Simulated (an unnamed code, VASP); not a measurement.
# Cross-check of Al61GaO93 (amorphous Al2O3) between VASP and the unnamed code, part 2 of 2

One calculation is typed for both programs; each brings its own data sets. How far apart do they land? Of the first pair: The structure shown is the start of the unnamed-code relaxation below; VASP solves that cell, so the two are compared at the walk's first step.

VASP 6.6.1 and the unnamed code.

So far. Step 3 (VASP: single point, RPBE, start cell, pair 1): The run ends at a pressure of 5.59 GPa, with forces up to 2.0 eV/Å.

### Step 6. VASP: single point, RPBE, relaxed atoms in a fixed cell, pair 2

Level of this step: RPBE, zero-moment start; plane waves and PAW (Al, Ga_d, O) (VASP).

The same cell, functional, mesh and smearing now go to VASP, with its own data sets.

File INCAR:

```
SYSTEM = Al61GaO93
PREC = Accurate
ENCUT = 520
EDIFF = 1E-06
NELM = 200
ISMEAR = -1
SIGMA = 0.025
LREAL = Auto
ALGO = Normal
GGA = RP
NBANDS = 485
ISPIN = 2
MAGMOM = 0 0 0 0 -0 0 0 0 -0 0 -0 0 0 -0 0 0 0 0 -0 0 0 0 -0 0 0 -0 0 -0 0 0 0 0 0 0 -0 0 0 0 0 0 0 0 0 0 0 0 0 0 0 0 0 0 0 0 -0 0 0 -0 0 0 0 0 -0 0 -0 -0 0 -0 -0 -0 -0 0 -0 0 -0 -0 -0 -0 0 0 -0 -0 0 -0 -0 0 0 -0 0 -0 0 0 -0 -0 -0 -0 -0 -0 -0 -0 -0 -0 -0 -0 -0 -0 0 0 0 0 0 -0 -0 -0 0 0 0 0 0 -0 0 0 -0 -0 0 -0 -0 0 -0 -0 -0 -0 -0 0 -0 -0 -0 -0 -0 -0 -0 0 0 -0 -0 -0 0 -0 -0 -0 0 0 -0 -0 -0
LORBIT = 11
LWAVE = .FALSE.
LCHARG = .FALSE.
ISIF = 2
LASPH = .TRUE.
GGA_COMPAT = .FALSE.
```

File POSCAR:

```
Al61GaO93
1.0
   11.8191000000      0.0000000000      0.0000000000
    0.0000000000     11.8191000000      0.0000000000
    0.0000000000      0.0000000000     11.8191000000
Al Ga O
61 1 93
Direct
    0.6835200000      0.3124900000      0.4725900000
    0.2109800000      0.2602600000      0.5129900000
    0.1580400000      0.3781900000      0.1947900000
[... 1 atom line left out ...]
    0.3452000000      0.8791800000      0.1268800000
[... 2 atom lines left out ...]
    0.6254700000      0.4171600000      0.2723000000
[... 4 atom lines left out ...]
    0.3671800000      0.3767400000      0.3696800000
[... 7 atom lines left out ...]
    0.5398300000      0.5801000000      0.4458600000
[... 1 atom line left out ...]
    0.5359200000      0.4312800000      0.0099200000
[... 3 atom lines left out ...]
    0.5745600000      0.8256000000      0.0640700000
[... 3 atom lines left out ...]
    0.2155800000      0.8694200000      0.3585000000
    0.7081600000      0.5823400000      0.1460900000
[... 3 atom lines left out ...]
    0.6064000000      0.6411100000      0.8902300000
[... 15 atom lines left out ...]
    0.1745700000      0.6308400000      0.1252300000
    0.7169500000      0.7661100000      0.3355900000
[... 1 atom line left out ...]
    0.2952200000      0.6198000000      0.3945700000
    0.3077600000      0.4946600000      0.9800000000
[... 1 atom line left out ...]
    0.4556400000      0.8296600000      0.3650700000
    0.1909700000      0.7881600000      0.9452000000
[... 2 atom lines left out ...]
    0.4371500000      0.6209200000      0.1903600000
    0.6226200000      0.4522500000      0.4311300000
[... 3 atom lines left out ...]
    0.2309600000      0.3974300000      0.3205000000
[... 4 atom lines left out ...]
    0.4548900000      0.6816900000      0.3577600000
    0.2663000000      0.7621600000      0.4477200000
[... 1 atom line left out ...]
    0.6848600000      0.6545700000      0.4292800000
[... 2 atom lines left out ...]
    0.6402500000      0.6724700000      0.0331200000
[... 4 atom lines left out ...]
    0.5802900000      0.5635100000      0.2328300000
[... 2 atom lines left out ...]
    0.2774200000      0.6248300000      0.2400300000
[... 6 atom lines left out ...]
    0.4792800000      0.3538200000      0.2720900000
[... 2 atom lines left out ...]
    0.5629100000      0.8476800000      0.9071700000
    0.4668100000      0.6573000000      0.8279100000
[... 3 atom lines left out ...]
    0.3268400000      0.8628500000      0.9270700000
[... 7 atom lines left out ...]
    0.6552500000      0.4078900000      0.1045200000
    0.2282900000      0.6445700000      0.9805100000
    0.6003100000      0.8693800000      0.3272300000
[... 3 atom lines left out ...]
    0.4154000000      0.3530200000      0.9580000000
[... 1 atom line left out ...]
    0.2051000000      0.4663500000      0.0868500000
[... 1 atom line left out ...]
    0.7028700000      0.8957300000      0.0891200000
    0.4340200000      0.5346100000      0.0543000000
[... 6 atom lines left out ...]
    0.7798800000      0.4958100000      0.2778400000
    0.4803400000      0.9544100000      0.0932600000
    0.4456700000      0.7597100000      0.1192200000
[... 1 atom line left out ...]
    0.1929700000      0.8088200000      0.1130700000
[... 4 atom lines left out ...]
    0.3939700000      0.5076000000      0.4400900000
[... 9 atom lines left out ...]
    0.6111300000      0.4901600000      0.8901600000
    0.1488900000      0.5898300000      0.4484500000
[... 3 atom lines left out ...]
    0.3436900000      0.8915500000      0.2799400000
[... 2 atom lines left out ...]
    0.7776700000      0.7120900000      0.2051800000
    0.9435300000      0.8898900000      0.1610500000
```

File KPOINTS:

```
Automatic mesh
0
Gamma
1 1 1
0 0 0
```

PAW data sets: Al, Ga_d and O (PBE family, release 64).

Run with:

```
> export OMP_NUM_THREADS=3
> mpirun -np 1 vasp_gam
```

What it wrote:

```text
[banner, memory and clock lines left out]
running    1 mpi-ranks, on    1 nodes
[...]
Offloading initialized ...    1 GPUs detected
[...]
[... a notice as in an earlier step ...]

 LDA part: xc-table for (Slater+PW92), standard interpolation
 POSCAR, INCAR and KPOINTS ok, starting setup
[...]
entering main loop
       N       E                     dE             d eps       ncg     rms          rms(c)
DAV:   1     0.776210855369E+04    0.77621E+04   -0.42088E+05  1940   0.159E+03
DAV:   2    -0.440492051622E+03   -0.82026E+04   -0.78297E+04  2500   0.403E+02
DAV:   3    -0.121080353379E+04   -0.77031E+03   -0.76189E+03  2286   0.139E+02
DAV:   4    -0.123710375848E+04   -0.26300E+02   -0.26163E+02  2384   0.279E+01
[...]
DAV:  17    -0.108181713616E+04   -0.15361E-05   -0.38322E-05  2432   0.181E-02    0.155E-02
DAV:  18    -0.108181713552E+04    0.63458E-06   -0.50181E-05  2240   0.149E-02    0.721E-03
DAV:  19    -0.108181713630E+04   -0.77279E-06   -0.72974E-06  2168   0.506E-03
   1 F= -.10818171E+04 E0= -.10818171E+04  d E =-.195785E-10  mag=     0.0000
```

Parts of OUTCAR (step 6):

```text
 magnetization (x)
# of ion       s       p       d       tot
------------------------------------------
    1       -0.000  -0.000   0.000  -0.000
    2       -0.000  -0.000   0.000  -0.000
    3       -0.000  -0.000   0.000  -0.000
    4        0.000  -0.000   0.000  -0.000
    5        0.000   0.000   0.000   0.000
    6        0.000  -0.000   0.000   0.000
[...]
153       -0.000   0.000   0.000   0.000
  154       -0.000   0.000   0.000   0.000
  155        0.000   0.000   0.000   0.000
--------------------------------------------------
tot          0.000   0.000  -0.000   0.000
```

The run ends at a pressure of 5.43 GPa, with forces up to 0.082 eV/Å.

### Step 7. Side by side

The two programs side by side:

```csv
quantity,unnamed code,VASP,difference
gap on the k mesh (eV),3.636,3.628,+0.009
```

The largest component of a force difference here is 49 meV/Å. A gap on the mesh is an upper bound, since the band edges may lie between its points.

### Step 8. Summary of results

```
r.m.s. force difference (single point, RPBE, start cell, pair 1)                            : 12 meV/Å
difference in gap on the k mesh (single point, RPBE, relaxed atoms in a fixed cell, pair 2) : 0.0085 eV
r.m.s. force difference (single point, RPBE, relaxed atoms in a fixed cell, pair 2)         : 12 meV/Å
```

What this shows: The r.m.s. force difference is 12 meV/Å (single point, RPBE, start cell, pair 1), at about the 12 meV/Å picked in this series as the mark of a large difference. Such differences can come from data sets, numerical settings and the points named under the comparisons, not from the functional's error against experiment.

[Lines on the potential files, build, host, timing and source positions are cut from VASP's logs without a mark.]

[Logs are printed without paths, hosts, clocks, repeated set-up lines and the standing remarks that a program may print on its own settings, such as how far it seeks lower states.]

[Hosts, paths, dates, database ids (printed as entryN), source tags and the programs' standing remarks are cut or masked in the printed files.]

[VASP runs that did not converge can be left out without a line of their own.]
